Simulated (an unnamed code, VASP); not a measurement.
# One calculation of RbVS3, two programs

```
CELL_PARAMETERS angstrom
4.72121 0.00000 0.00000
0.00000 4.72121 0.00000
0.00000 0.00000 4.72121
ATOMIC_POSITIONS crystal
Rb 0.50000 0.50000 0.50000
V 0.00000 0.00000 0.00000
S 0.50000 0.00000 0.00000
S 0.00000 0.50000 0.00000
S 0.00000 0.00000 0.50000
```

Alike in both runs: functional PBE; k mesh 8 × 8 × 8; occupations gaussian, width 0.1 eV; no spin polarisation.

The unnamed code relaxed the structure, and its values are those at the end. VASP's run is a single point on that final structure, the one shown.

```csv
,VASP,unnamed code
version,VASP 6.6.1,unnamed code
potentials or method,"VASP PAW PBE potentials, release 64 (Rb_sv, V_sv, S)","scalar-relativistic, plane waves, PAW"
plane-wave cutoff (eV),520,420
valence electrons in the cell,40,40
```

```tsv
	VASP	unnamed code	unnamed code less VASP
gap on the k mesh at the Fermi level (eV)	none	none	-
pressure (GPa)	0.0	0.0	-0.03
```

A gap of «none» marks a metal or a gap that the smearing closes. The functional is the same, so the differences come from potentials, cutoffs and numerics.

Caveats: the run has no spin polarisation.

Cost of the runs:

- unnamed code: 23 s of wall time on 1 thread of an Arm Neoverse V1, started by `dft run input.yaml --threads 1 --pin off --max-ram 2048MiB --backend cpu --events-out ev --progress --plain --runs-dir out`.

Each time is that of a single run on a host shared with other jobs, which can slow it. The unnamed code's time covers its whole relaxation, of 4 steps. The unnamed code was a development build. These times show the scale of the cost.
